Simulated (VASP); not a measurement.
OSZICAR of a VASP run on NbN (rock salt):

File OSZICAR:
```
       N       E                     dE             d eps       ncg     rms          rms(c)
DAV:   1     0.195483191364E+03    0.19548E+03   -0.11469E+04  2704   0.167E+03
DAV:   2    -0.114648904908E+02   -0.20695E+03   -0.19993E+03  3080   0.549E+02
DAV:   3    -0.232538098622E+02   -0.11789E+02   -0.11465E+02  3808   0.113E+02
DAV:   4    -0.239694650663E+02   -0.71566E+00   -0.69104E+00  4125   0.267E+01
DAV:   5    -0.239905002581E+02   -0.21035E-01   -0.20828E-01  3918   0.383E+00    0.128E+01
DAV:   6    -0.206855934057E+02    0.33049E+01   -0.15786E+01  4426   0.399E+01    0.455E+00
DAV:   7    -0.205447646913E+02    0.14083E+00   -0.82177E-01  3849   0.106E+01    0.274E+00
DAV:   8    -0.205340536458E+02    0.10711E-01   -0.18664E-01  3693   0.480E+00    0.832E-01
DAV:   9    -0.205300703818E+02    0.39833E-02   -0.39771E-02  3904   0.217E+00    0.472E-01
DAV:  10    -0.205301598218E+02   -0.89440E-04   -0.20694E-03  3698   0.617E-01    0.167E-01
DAV:  11    -0.205300458677E+02    0.11395E-03   -0.76760E-04  3513   0.290E-01    0.366E-02
DAV:  12    -0.205300463479E+02   -0.48023E-06   -0.41725E-05  3954   0.843E-02    0.124E-02
DAV:  13    -0.205300470412E+02   -0.69327E-06   -0.26019E-06  2820   0.262E-02
   1 F= -.19205110E+02 E0= -.19204878E+02  d E =-.192051E+02
       N       E                     dE             d eps       ncg     rms          rms(c)
DAV:   1    -0.207466308538E+02   -0.21658E+00   -0.10788E+01  2759   0.493E+01    0.472E+00
DAV:   2    -0.204875082810E+02    0.25912E+00   -0.70649E-01  3388   0.131E+01    0.169E+00
DAV:   3    -0.204333440947E+02    0.54164E-01   -0.32507E-01  4476   0.605E+00    0.807E-01
DAV:   4    -0.204388166225E+02   -0.54725E-02   -0.97408E-03  3602   0.114E+00    0.422E-01
DAV:   5    -0.204442007509E+02   -0.53841E-02   -0.17827E-02  4803   0.864E-01    0.147E-01
DAV:   6    -0.204442216323E+02   -0.20881E-04   -0.21611E-04  3121   0.137E-01    0.139E-01
DAV:   7    -0.204441372753E+02    0.84357E-04   -0.22004E-04  3558   0.238E-01    0.272E-02
DAV:   8    -0.204441208947E+02    0.16381E-04   -0.15308E-04  4943   0.129E-01    0.103E-02
DAV:   9    -0.204441191702E+02    0.17246E-05   -0.28711E-06  2943   0.200E-02    0.594E-03
DAV:  10    -0.204441210340E+02   -0.18638E-05   -0.14405E-06  1957   0.141E-02    0.230E-03
DAV:  11    -0.204441209135E+02    0.12051E-06   -0.27449E-07  1457   0.821E-03
   2 F= -.19182603E+02 E0= -.19182363E+02  d E =0.225063E-01
       N       E                     dE             d eps       ncg     rms          rms(c)
DAV:   1    -0.206566204208E+02   -0.21250E+00   -0.52032E+00  2879   0.346E+01    0.300E+00
DAV:   2    -0.205394758071E+02    0.11714E+00   -0.38229E-01  3477   0.934E+00    0.120E+00
DAV:   3    -0.205112090909E+02    0.28267E-01   -0.13963E-01  4824   0.405E+00    0.436E-01
DAV:   4    -0.205133647209E+02   -0.21556E-02   -0.42863E-03  3900   0.609E-01    0.273E-01
DAV:   5    -0.205149063569E+02   -0.15416E-02   -0.19369E-03  4968   0.265E-01    0.149E-01
DAV:   6    -0.205157397033E+02   -0.83335E-03   -0.18036E-03  5020   0.379E-01    0.315E-02
DAV:   7    -0.205157374145E+02    0.22888E-05   -0.63940E-05  3230   0.925E-02    0.343E-03
DAV:   8    -0.205157387399E+02   -0.13254E-05   -0.34611E-06  3666   0.194E-02    0.141E-03
DAV:   9    -0.205157389682E+02   -0.22826E-06   -0.41866E-07  1762   0.681E-03
   3 F= -.19210123E+02 E0= -.19209887E+02  d E =-.501326E-02
```

**Question.** Which electronic solver shows in the log?

**Answer.** It is blocked Davidson (ALGO = Normal, or the opening steps of other solvers). The INCAR had ALGO = Normal.

**Question.** Can the final energy be trusted as converged?

**Answer.** Self-consistency was reached. It stopped with EDIFF = 1E-6, NELM = 100, NSW = 40 and EDIFFG = -0.02 after 3 ionic steps (PBE GGA, plane waves, VASP's PBE PAW potentials (set 64)).

The compound is NbN in the rock salt structure, the cubic δ form, which competes with hexagonal ones. This run relaxes it under an external pressure of 10 GPa. Symmetry was kept, so distortions that lower it aren't found. VASP warned that the highest band is occupied, so more bands are needed.
